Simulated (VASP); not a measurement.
# A VASP 6.6.1 relaxation on Cu2Te

INCAR

```
PREC = Accurate
LWAVE = .FALSE.
EDIFF = 1E-7
EDIFFG = 1E-5
LASPH = .TRUE.
LCHARG = .FALSE.
IBRION = 2
LREAL = .FALSE.
NBANDS = 21
ISMEAR = -1
NSW = 40
ISIF = 3
GGA = PE
SIGMA = 0.02
ENCUT = 600
NELM = 120
```

KPOINTS

```
KPOINTS created by Atomic Simulation Environment
0
Gamma
6 6 6
0 0 0
```

POSCAR

```
Te Cu
 1.0000000000000000
     0.0000000000000000    3.2207831176999999    3.2207831176999999
     3.2207831176999999    0.0000000000000000    3.2207831176999999
     3.2207831176999999    3.2207831176999999    0.0000000000000000
 Te  Cu
   1   2
Cartesian
  0.0000000000000000  0.0000000000000000  0.0000000000000000
  1.6103915588500000  1.6103915588500000  1.6103915588500000
  4.8311746765499999  4.8311746765499999  4.8311746765499999
```

The recommended PBE PAW datasets give the neutral cell 28 valence electrons.

Command

```
mpirun -np 1 vasp_std
```

OSZICAR

```
N       E                     dE             d eps       ncg     rms          rms(c)
DAV:   1     0.189751627980E+03    0.18975E+03   -0.13325E+04   672   0.185E+03
DAV:   2     0.104537252824E+01   -0.18871E+03   -0.18072E+03   677   0.319E+02
DAV:   3    -0.105171740188E+02   -0.11563E+02   -0.11020E+02   831   0.103E+02
DAV:   4    -0.108787653281E+02   -0.36159E+00   -0.36057E+00   874   0.158E+01
DAV:   5    -0.108929475683E+02   -0.14182E-01   -0.14181E-01   909   0.287E+00    0.104E+01
DAV:   6    -0.109360883351E+02   -0.43141E-01   -0.14601E+01   782   0.817E+01    0.655E+00
DAV:   7    -0.100902224186E+02    0.84587E+00   -0.34891E+00   780   0.483E+01    0.201E+00
DAV:   8    -0.100981261169E+02   -0.79037E-02   -0.20664E-01  1050   0.703E+00    0.951E-01
DAV:   9    -0.100907092509E+02    0.74169E-02   -0.31048E-02   939   0.396E+00    0.269E-01
DAV:  10    -0.100911527035E+02   -0.44345E-03   -0.18413E-03  1044   0.855E-01    0.191E-01
...
DAV:   1    -0.102848358199E+02   -0.18190E-01   -0.26303E-01   757   0.110E+01    0.111E+00
DAV:   2    -0.102757248631E+02    0.91110E-02   -0.17746E-01   752   0.105E+01    0.525E-01
DAV:   3    -0.102676414796E+02    0.80834E-02   -0.38911E-02   747   0.503E+00    0.185E-01
DAV:   4    -0.102671601380E+02    0.48134E-03   -0.81739E-04   978   0.338E-01    0.696E-02
DAV:   5    -0.102670939375E+02    0.66200E-04   -0.54608E-05  1073   0.164E-01    0.231E-02
DAV:   6    -0.102670852432E+02    0.86943E-05   -0.12926E-05   998   0.351E-02    0.278E-03
DAV:   7    -0.102670856658E+02   -0.42263E-06   -0.57531E-07   898   0.678E-03    0.377E-03
DAV:   8    -0.102670859590E+02   -0.29321E-06   -0.27524E-08   433   0.282E-03    0.620E-04
DAV:   9    -0.102670860543E+02   -0.95300E-07   -0.10853E-08   351   0.125E-03
   3 F= -.10267086E+02 E0= -.10266776E+02  d E =-.176081E+00
```

From OUTCAR

```
k-points           NKPTS =     16   k-points in BZ     NKDIM =     16   number of bands    NBANDS=     21

   NELECT =      28.0000    total number of electrons

   dimension x,y,z NGX =    36 NGY =   36 NGZ =   36
   dimension x,y,z NGXF=    72 NGYF=   72 NGZF=   72

  energy-cutoff  :      600.00
  volume of cell :       58.98
      direct lattice vectors                 reciprocal lattice vectors
     0.000000000  3.089602695  3.089602695    -0.161833106  0.161833106  0.161833106
     3.089602695  0.000000000  3.089602695     0.161833106 -0.161833106  0.161833106
     3.089602695  3.089602695  0.000000000     0.161833106  0.161833106 -0.161833106

 k-points in reciprocal lattice and weights: KPOINTS created by Atomic Simulation Env
   0.00000000  0.00000000  0.00000000       0.005
   0.16666667  0.00000000  0.00000000       0.037
   0.33333333  0.00000000  0.00000000       0.037
   0.50000000  0.00000000  0.00000000       0.019
   0.16666667  0.16666667  0.00000000       0.028
   0.33333333  0.16666667  0.00000000       0.111
   0.50000000  0.16666667  0.00000000       0.111
  -0.33333333  0.16666667  0.00000000       0.111
   ...

 E-fermi :   7.0855

 k-point     1 :       0.0000    0.0000    0.0000
  band No.  band energies     occupation
      1      -6.3798      2.00000
      2       2.2690      2.00000
      3       2.2690      2.00000
      4       2.2690      2.00000
      5       3.4871      2.00000
      6       3.4871      2.00000
      7       4.3658      2.00000
      8       4.3658      2.00000
      9       4.3658      2.00000
     10       4.6715      2.00000
     11       4.6715      2.00000
     12       6.8980      1.99983
     13       7.1507      0.07390
     14       7.1507      0.07390
     15       7.1507      0.07390
     16       9.4042      0.00000
     17       9.4042      0.00000
     18       9.4042      0.00000
     19      11.3073      0.00000
     20      14.7656      0.00000
     21      14.7656      0.00000

 k-point     2 :       0.1667    0.0000    0.0000
  band No.  band energies     occupation
      1      -6.1909      2.00000
      2       1.8123      2.00000
      3       2.3077      2.00000
      4       2.3077      2.00000
      5       3.5461      2.00000
      6       3.5461      2.00000
      7       4.2771      2.00000
      8       4.3117      2.00000
      9       4.3117      2.00000
     10       4.5589      2.00000
     11       4.5589      2.00000
     12       5.5213      2.00000
     13       6.8047      2.00000
     14       6.8047      2.00000
     15       7.5769      0.00000
     16       9.8692      0.00000
     17       9.9958      0.00000
     18       9.9958      0.00000
     19      12.7617      0.00000
     20      13.7312      0.00000
     21      13.7312      0.00000

 ...

  Total        0.0017052      0.0017052      0.0017052      0.0000000      0.0000000     -0.0000000
  in kB        0.0463190      0.0463190      0.0463190      0.0000000      0.0000000     -0.0000000
  external PRESSURE =       0.0463190 kB  Pullay stress =       0.0000000 kB

 POSITION                                       TOTAL-FORCE (eV/Angst)
 -----------------------------------------------------------------------------------
      0.00000      0.00000      0.00000         0.000000      0.000000      0.000000
      1.54480      1.54480      1.54480         0.000000     -0.000000     -0.000000
      4.63440      4.63440      4.63440        -0.000000     -0.000000      0.000000
 -----------------------------------------------------------------------------------
    total drift:                                0.000000      0.000000      0.000000

  FREE ENERGIE OF THE ION-ELECTRON SYSTEM (eV)
  ---------------------------------------------------
  free  energy   TOTEN  =       -10.2670860543 eV

  energy  without entropy=      -10.2664652824  energy(sigma->0) =      -10.26677567
```

| ionic step | ΔE (meV/atom) | volume (Å³) | largest force (eV/Å) | pressure (GPa) | electronic steps |
| --- | --- | --- | --- | --- | --- |
| 1 | 0.0 | 66.82 | 0.000 | -6.35 | 15 |
| 2 | -58.5 | 58.64 | 0.000 | 0.42 | 22 |
| 3 | -58.7 | 58.98 | 0.000 | 0.00 | 9 |

It converged. Results: relaxed cell vector lengths 4.369, 4.369, 4.369 Å; relaxed cell volume 58.98 Å³.

 The volume moved far on the plane waves of the start cell, so a restart from CONTCAR is due.

On sound settings the PBE relaxation ends at 58.98 Å³.

The run took about 1.7 min on one core of a shared host (Intel Xeon Platinum 8488C) and held 0.22 GiB at most.
